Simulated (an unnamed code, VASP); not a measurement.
# HfTe2: VASP beside the unnamed code, part 2 of 2

One calculation is typed for both programs; each brings its own data sets. How far apart do they land? Of the first pair: The structure shown is the end of the unnamed-code relaxation below.

VASP 6.6.1 and the unnamed code.

So far. Step 4 (Differences): The largest component of a force difference here is 11 meV/Å. Where the cell holds vacuum, a pressure given here is an average over it and none of the material.

**6. VASP: single point, PBEsol, start cell, pair 2**

Level of this step: PBEsol; plane waves and PAW (Hf_pv, Te) (VASP).

The same cell, functional, mesh and smearing now go to VASP, with its own data sets.

Input file INCAR:

```
SYSTEM = HfTe2
PREC = Accurate
ENCUT = 400
EDIFF = 1E-06
NELM = 120
ISMEAR = 0
SIGMA = 0.1
LREAL = .FALSE.
ALGO = Normal
GGA = PS
NBANDS = 17
LASPH = .TRUE.
LORBIT = 11
LWAVE = .FALSE.
LCHARG = .FALSE.
ISIF = 2
LDIPOL = .TRUE.
IDIPOL = 3
DIPOL = 0.5 0.5 0.329
LVHAR = .TRUE.
GGA_COMPAT = .FALSE.
NELMDL = -8
KPAR = 2
```

Input file POSCAR:

```
HfTe2
1.0
    3.8945830000      0.0000000000      0.0000000000
   -1.9472920000      3.3728080000      0.0000000000
    0.0000000000      0.0000000000     30.4240000000
Hf Te
1 2
Direct
    0.0000000000      0.0000000000      0.3286878780
    0.3333334683      0.6666667655      0.3869332106
    0.6666667884      0.3333332345      0.2704425454
```

Input file KPOINTS:

```
Automatic mesh
0
Gamma
12 12 1
0 0 0
```

Potentials, in the order of the species: Hf_pv and Te (PBE family, release 64).

Command:

```bash
$ mpirun -np 2 vasp_std
```

Numbers of over 12 decimals in the logs are rounded to 6 here.

The log of the run:

```text
[banner, memory and clock lines left out]
running    2 mpi-ranks, on    1 nodes
[...]
[... a notice as in an earlier step ...]

 LDA part: xc-table for (Slater+PW92), standard interpolation
 POSCAR, INCAR and KPOINTS ok, starting setup
[...]
entering main loop
       N       E                     dE             d eps       ncg     rms          rms(c)
DAV:   1     0.875129931517E+02    0.87513E+02   -0.77921E+03   798   0.723E+02
DAV:   2    -0.120375583237E+02   -0.99551E+02   -0.97990E+02   862   0.146E+02
DAV:   3    -0.205587356151E+02   -0.85212E+01   -0.84886E+01   937   0.433E+01
DAV:   4    -0.207964590253E+02   -0.23772E+00   -0.23752E+00  1067   0.796E+00
[...]
DAV:  25    -0.198669091924E+02   -0.11747E-05   -0.10607E-08   664   0.367E-04    0.322E-04
DAV:  26    -0.198669106811E+02   -0.14886E-05   -0.33405E-08   599   0.407E-04    0.267E-04
DAV:  27    -0.198669108353E+02   -0.15426E-06   -0.13935E-09   590   0.159E-04
   1 F= -.19866911E+02 E0= -.19864355E+02  d E =-.511134E-02
```

Hardware: 2 MPI ranks of Intel Xeon Platinum 8559C (Emerald Rapids), shared host.

From OUTCAR (step 6):

```text
  Total       -0.2091618     -0.2091619      0.0498415      0.0000000      0.0000000      0.0000000
  in kB       -0.8385407     -0.8385408      0.1998173      0.0000001      0.0000000      0.0000000
  external PRESSURE =      -0.4924214 kB  Pullay stress =       0.0000000 kB

 POSITION                                       TOTAL-FORCE (eV/Angst)
 -----------------------------------------------------------------------------------
      0.00000      0.00000     10.00000         0.000000      0.000000      0.000000
     -0.00000      2.24854     11.77206         0.000000      0.000000      0.019486
      1.94729      1.12427      8.22794        -0.000000      0.000000     -0.019486
 -----------------------------------------------------------------------------------
    total drift:                               -0.000290      0.000000      0.000010

  FREE ENERGIE OF THE ION-ELECTRON SYSTEM (eV)
  ---------------------------------------------------
  free  energy   TOTEN  =       -19.8669108353 eV

  energy  without entropy=      -19.8617994922  energy(sigma->0) =      -19.86435516

[... 3 further parts left out ...]
[key lines of the parts left out:]
E-fermi :  -2.4910
```

The run ends at a pressure of -0.05 GPa, with forces up to 0.019 eV/Å.

**7. Differences**

What differs besides the data sets and the points named for the pairs above, as far as they apply: the data sets hold 58 valence electrons in the unnamed code (on its PAW soft_1 files) and 22 in VASP; the cutoff is 420 eV in the unnamed code and 400 eV in VASP. Total energies have different zeros and are not compared.

The largest component of a force difference here is 12 meV/Å. Where the cell holds vacuum, a pressure given here is an average over it and none of the material.

**8. The unnamed code: relaxation, PBEsol**

This run makes the geometry at which the two programs are then compared.

The structure compared here is the end of the unnamed-code relaxation.

This is the run of step 5 again, met here at its other cell.

**9. VASP: single point, PBEsol, relaxed cell, pair 3**

The same cell, functional, mesh and smearing now go to VASP, with its own data sets.

INCAR is that of step 6.

Input file POSCAR:

```
HfTe2
1.0
    3.8785781719      0.0000000000      0.0000000000
   -1.9392890860      3.3589472274      0.0000000000
    0.0000000000      0.0000000000     30.4240000000
Hf Te
1 2
Direct
    0.0000000000      0.0000000000      0.3286878780
    0.3333333333      0.6666666667      0.3872831762
    0.6666666667      0.3333333333      0.2700925798
```

KPOINTS is that of step 6.

Command:

```bash
$ mpirun -np 2 vasp_std
```

The log of the run:

```text
[... set-up lines as in an earlier step ...]
 entering main loop
       N       E                     dE             d eps       ncg     rms          rms(c)
DAV:   1     0.856918616727E+02    0.85692E+02   -0.78274E+03   814   0.721E+02
DAV:   2    -0.122888070936E+02   -0.97981E+02   -0.95700E+02   864   0.140E+02
DAV:   3    -0.205672095857E+02   -0.82784E+01   -0.82480E+01   969   0.419E+01
DAV:   4    -0.207805458369E+02   -0.21334E+00   -0.21284E+00  1042   0.735E+00
[...]
DAV:  25    -0.198680706920E+02   -0.16582E-05   -0.18016E-08   686   0.445E-04    0.236E-04
DAV:  26    -0.198680717908E+02   -0.10988E-05   -0.23540E-08   609   0.340E-04    0.332E-04
DAV:  27    -0.198680720507E+02   -0.25999E-06   -0.19600E-09   595   0.174E-04
   1 F= -.19868072E+02 E0= -.19865990E+02  d E =-.416386E-02
```

OUTCAR, selected parts (step 9):

```text
  Total       -0.0783070     -0.0783070     -0.0568677      0.0000000      0.0000000     -0.0000000
  in kB       -0.3165333     -0.3165333     -0.2298710      0.0000000      0.0000000     -0.0000000
  external PRESSURE =      -0.2876459 kB  Pullay stress =       0.0000000 kB

 POSITION                                       TOTAL-FORCE (eV/Angst)
 -----------------------------------------------------------------------------------
      0.00000      0.00000     10.00000        -0.000000     -0.000000     -0.000000
     -0.00000      2.23930     11.78270         0.000000     -0.000000     -0.010583
      1.93929      1.11965      8.21730        -0.000000      0.000000      0.010583
 -----------------------------------------------------------------------------------
    total drift:                               -0.000000      0.000000      0.000006

  FREE ENERGIE OF THE ION-ELECTRON SYSTEM (eV)
  ---------------------------------------------------
  free  energy   TOTEN  =       -19.8680720507 eV

  energy  without entropy=      -19.8639081943  energy(sigma->0) =      -19.86599012

[... 1 part as in an earlier step ...]

[... 2 further parts left out ...]
[key lines of the parts left out:]
E-fermi :  -2.4690
```

The run ends at a pressure of -0.03 GPa, with forces up to 0.011 eV/Å.

**10. Differences**

What differs besides the data sets and the points named for the pairs above, as far as they apply: the data sets hold 58 valence electrons in the unnamed code (on its PAW soft_1 files) and 22 in VASP. Total energies have different zeros and are not compared.

The largest component of a force difference here is 11 meV/Å. Where the cell holds vacuum, a pressure given here is an average over it and none of the material.

**11. Results**

| Quantity | Value |
| --- | --- |
| r.m.s. force difference (single point, PBEsol, relaxed cell, pair 1) | 5.3 meV/Å |
| r.m.s. force difference (single point, PBEsol, start cell, pair 2) | 5.5 meV/Å |
| r.m.s. force difference (single point, PBEsol, relaxed cell, pair 3) | 5.1 meV/Å |

The r.m.s. force difference is 5.5 meV/Å (single point, PBEsol, start cell, pair 2), within the 12 meV/Å picked in this series as the mark of a large difference. The data sets hold unlike numbers of valence electrons (58 in the unnamed code and 22 in VASP), so part of the differences may come from the potentials. 1 further pair of this series is not shown here. How closely two codes agree says nothing of how well the functional describes the real material.

[Lines on the potential files, build, host, timing and source positions are cut from VASP's logs without a mark.]

[Logs are printed without paths, hosts, clocks, repeated set-up lines and the standing remarks that a program may print on its own settings, such as how far it seeks lower states.]

[Hosts, paths, dates, database ids (printed as entryN), source tags and the programs' standing remarks are cut or masked in the printed files.]

[VASP runs that did not converge can be left out without a line of their own.]
